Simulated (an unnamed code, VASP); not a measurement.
# ZrGeTe3 in two plane-wave programs, part 3 of 3

Wanted: the spread between two codes on one cell, functional and k mesh. The cell is generated by rule, not measured, and may not be a known phase. The cell is taken from a series of runs on this material, whose earlier steps may have relaxed, scaled, displaced or heated it; both programs get it as it stands.

VASP 6.6.1 and the unnamed code.

So far: The structure; VASP: relaxation of cell and atoms, PBEsol, pair 1; the unnamed code: relaxation of cell and atoms, PBEsol, pair 1; Differences; VASP: relaxation of cell and atoms, PBEsol, pair 2; the unnamed code: relaxation of cell and atoms, PBEsol, pair 2.

## Step 8: unnamed code: relaxation of cell and atoms, PBEsol, pair 3

Level of this step: the unnamed code beside VASP: Kohn-Sham DFT, plane waves, PBEsol (unnamed code).

The relaxed volume is the usual yardstick between codes: in a stiff, nearly cubic crystal its relative difference is about their pressure difference at one cell divided by the bulk modulus.

The cell is taken from a series of runs on this material, whose earlier steps may have relaxed, scaled, displaced or heated it; both programs get it as it stands.

The input, input.yaml:

```yaml
crystal:
  lattice:
    - [5.413762806, 0.0, 0.0]
    - [0.0, 3.9931360686, 4.0033341411]
    - [0.0, -3.9931360686, 4.0033341411]
  atoms:
    - { symbol: Zr, position: [0.0, 0.9631890136, 0.9631890136] }
    - { symbol: Ge, position: [0.5, 0.6844016558, 0.6844016558] }
    - { symbol: Te, position: [0.5, 0.0251457685, 0.0251457685] }
    - { symbol: Te, position: [0.0, 0.8992456223, 0.4632074805] }
    - { symbol: Te, position: [0.0, 0.4632074805, 0.8992456223] }
kpoints:
  mp_grid: { grid: [6, 6, 6] }
hamiltonian:
  xc: pbesol
scf:
  occupations: { method: methfessel_paxton, width: 0.15 }
output:
  forces: true
  stress: true
  eigenvalues: true
relax:
  adjacent_minimum: "off"
  f_tol: 0.001
  max_steps: 60
  cell: { stress_tol: 0.01 }
```

The run is started by

```
$ dft run input.yaml --threads 8 --pin off --max-ram 14336MiB --backend cpu --events-out ev --progress --plain --runs-dir out
```

Numbers of over 12 decimals in the logs are rounded to 6 here.

The log of the run:

```text
[...]
Crystal: 5 atoms, lattice volume = 173.087 Å³
Basis set: ecut = 420 eV, 3343 PW (Γ), exchange–correlation on 80×80×80 points (8 copies of the dense FFT grid, shifted against one another)
Bands: 45, of which v1, the nominal top of the filled ones, is band 37 counted from 1 (36 counted from 0)
Symmetry: 4 space group operations
[...]
k-points: 52 of 216 (time reversal used)
[...]
cell:  # Å, volume = 173.0938 Å³
    - [5.412935, 0, 0]
    - [0, 3.993533, 4.003699]
    - [0, -3.993533, 4.003699]
  atoms:
    - { symbol: Zr, position: [0, 0.963173, 0.963173] }
    - { symbol: Ge, position: [0.5, 0.684450, 0.684450] }
    - { symbol: Te, position: [0.5, 0.025134, 0.025134] }
    - { symbol: Te, position: [0, 0.899237, 0.463196] }
    - { symbol: Te, position: [0, 0.463196, 0.899237] }
[key lines of the parts left out:]
SCF converged after 10 iterations
Free energy (F): -29087.804441 eV
Fermi energy:    7.265162 eV
P = ⅓ Tr σ = 0.0001 GPa (0.001 kbar)
```

Wall time 24 s (8 threads of Arm Neoverse V2, shared host); peak memory 0.83 GiB.

## Step 9: VASP: relaxation of cell and atoms, PBEsol, pair 3

The same cell, functional, mesh and smearing now go to VASP, with its own data sets.

The input, INCAR:

```
SYSTEM = ZrGeTe3
PREC = Accurate
ENCUT = 500
EDIFF = 1E-07
NELM = 120
ISMEAR = 1
SIGMA = 0.15
LREAL = .FALSE.
ALGO = Normal
GGA = PS
NBANDS = 28
LASPH = .TRUE.
LORBIT = 11
LWAVE = .FALSE.
LCHARG = .FALSE.
ISIF = 3
IBRION = 2
NSW = 80
EDIFFG = -0.005
GGA_COMPAT = .FALSE.
NELMIN = 4
KPAR = 2
```

The input, POSCAR:

```
ZrGeTe3
1.0
    5.4137630000      0.0000000000      0.0000000000
    0.0000000000      3.9931360000      4.0033340000
    0.0000000000     -3.9931360000      4.0033340000
Zr Ge Te
1 1 3
Direct
    0.0000000000      0.9631890569      0.9631890569
    0.4999999076      0.6844016762      0.6844016762
    0.4999999076      0.0251457910      0.0251457910
    0.0000000000      0.8992456935      0.4632074518
    0.0000000000      0.4632074518      0.8992456935
```

The input, KPOINTS:

```
Automatic mesh
0
Gamma
6 6 6
0 0 0
```

PAW data sets: Zr_sv, Ge_d and Te (PBE family, release 64).

The run is started by

```
$ mpirun -np 2 vasp_std
```

The log of the run:

```text
[... set-up lines as in an earlier step ...]
 entering main loop
       N       E                     dE             d eps       ncg     rms          rms(c)
DAV:   1     0.360836147031E+03    0.36084E+03   -0.18968E+04  3524   0.194E+03
DAV:   2     0.211297229395E+02   -0.33971E+03   -0.33004E+03  3260   0.539E+02
DAV:   3    -0.227693965045E+02   -0.43899E+02   -0.43028E+02  3636   0.133E+02
DAV:   4    -0.267235007194E+02   -0.39541E+01   -0.39386E+01  4960   0.346E+01
[...]
DAV:  15    -0.257200916808E+02   -0.34527E-06   -0.14506E-06  3636   0.531E-03    0.232E-03
DAV:  16    -0.257200918495E+02   -0.16876E-06   -0.92359E-08  2576   0.151E-03    0.793E-04
DAV:  17    -0.257200919127E+02   -0.63160E-07   -0.27315E-08  2076   0.101E-03
   1 F= -.25720092E+02 E0= -.25720995E+02  d E =-.257201E+02
[...]
N       E                     dE             d eps       ncg     rms          rms(c)
DAV:   1    -0.257206293211E+02   -0.53747E-03   -0.14321E-02  3416   0.111E+00    0.177E-01
[...]
DAV:   7    -0.257201123760E+02    0.14137E-06   -0.23761E-07  2884   0.307E-03    0.118E-03
DAV:   8    -0.257201123678E+02    0.82409E-08   -0.36201E-08  1908   0.146E-03
   2 F= -.25720112E+02 E0= -.25721013E+02  d E =-.204551E-04
 trial-energy change:   -0.000020  1 .order   -0.000022   -0.000091    0.000048
 step:   0.6435(harm=  0.6544)  dis= 0.00046  next Energy=   -25.720121 (dE=-0.291E-04)
[...]
N       E                     dE             d eps       ncg     rms          rms(c)
DAV:   1    -0.257201854934E+02   -0.73117E-04   -0.18156E-03  3404   0.394E-01    0.631E-02
DAV:   2    -0.257201369512E+02    0.48542E-04   -0.18398E-04  3568   0.123E-01    0.258E-02
DAV:   3    -0.257201214197E+02    0.15531E-04   -0.30774E-05  4316   0.376E-02    0.101E-02
DAV:   4    -0.257201201902E+02    0.12295E-05   -0.71375E-06  4716   0.132E-02    0.745E-03
DAV:   5    -0.257201204300E+02   -0.23973E-06   -0.47339E-07  3708   0.394E-03    0.455E-03
DAV:   6    -0.257201208781E+02   -0.44809E-06   -0.46105E-07  3844   0.349E-03    0.108E-03
DAV:   7    -0.257201209576E+02   -0.79538E-07   -0.34074E-08  1796   0.137E-03
   3 F= -.25720121E+02 E0= -.25721022E+02  d E =-.290449E-04
[...]
reached required accuracy - stopping structural energy minimisation
```

Parts of OUTCAR (step 9):

```text
  Total       -0.0191370     -0.0020002      0.0039442      0.0000000      0.0000000      0.0000000
  in kB       -0.1769894     -0.0184990      0.0364782      0.0000000      0.0000000      0.0000000
  external PRESSURE =      -0.0530034 kB  Pullay stress =       0.0000000 kB

 POSITION                                       TOTAL-FORCE (eV/Angst)
 -----------------------------------------------------------------------------------
      0.00000      0.00000      7.71552         0.000000      0.000000     -0.000333
      2.70732      0.00000      5.48190         0.000000      0.000000     -0.001439
      2.70732      0.00000      0.20188         0.000000      0.000000      0.004254
      0.00000      1.74166      5.45669         0.000000     -0.000762     -0.001241
      0.00000     -1.74166      5.45669         0.000000      0.000762     -0.001241
 -----------------------------------------------------------------------------------
    total drift:                                0.000380     -0.000001      0.000133

  FREE ENERGIE OF THE ION-ELECTRON SYSTEM (eV)
  ---------------------------------------------------
  free  energy   TOTEN  =       -25.7201209576 eV

  energy  without entropy=      -25.7228252457  energy(sigma->0) =      -25.72102239

[... 1 part as in an earlier step ...]

[... 3 further parts left out ...]
[key lines of the parts left out:]
E-fermi :   4.4693
```

The run keeps the 4 symmetry operations of its start, so it cannot find a distortion of lower symmetry.

## Step 10: Side by side

What differs besides the data sets and the points named for the pairs above, as far as they apply: the data sets hold 74 valence electrons in the unnamed code (on its default PAW (the set named soft_2) files) and 44 in VASP. Total energies have different zeros and are not compared.

Compared:

| quantity | unnamed code | VASP | difference |
| --- | --- | --- | --- |
| volume (Å³) | 173.09 | 173.24 | -0.08 % |
| edge a after relaxation, in the typed setting (Å) | 5.413 | 5.415 | -0.03 % |
| edge b after relaxation, in the typed setting (Å) | 5.655 | 5.656 | -0.02 % |

## Step 11: Summary of results

```
difference in volume (relaxation of cell and atoms, PBEsol, pair 1)                                        : 0.015 %
difference in edge c after relaxation, in the typed setting (relaxation of cell and atoms, PBEsol, pair 2) : 0.10 %
difference in volume (relaxation of cell and atoms, PBEsol, pair 3)                                        : -0.082 %
```

The difference in edge c after relaxation, in the typed setting is 0.10 % (relaxation of cell and atoms, PBEsol, pair 2), within the 1.2 % picked in this series as the mark of a large difference, as far as the stopping tolerances let one tell. The data sets hold unlike numbers of valence electrons (74 in the unnamed code and 44 in VASP), so part of the differences may come from the potentials. 4 further pairs of this series are not shown here. Such differences can come from data sets, numerical settings and the points named under the comparisons, not from the functional's error against experiment.

[Lines on the potential files, build, host, timing and source positions are cut from VASP's logs without a mark.]

[Logs are printed without paths, hosts, clocks, repeated set-up lines and the standing remarks that a program may print on its own settings, such as how far it seeks lower states.]

[Hosts, paths, dates, database ids (printed as entryN), source tags and the programs' standing remarks are cut or masked in the printed files.]

[VASP runs that did not converge can be left out without a line of their own.]
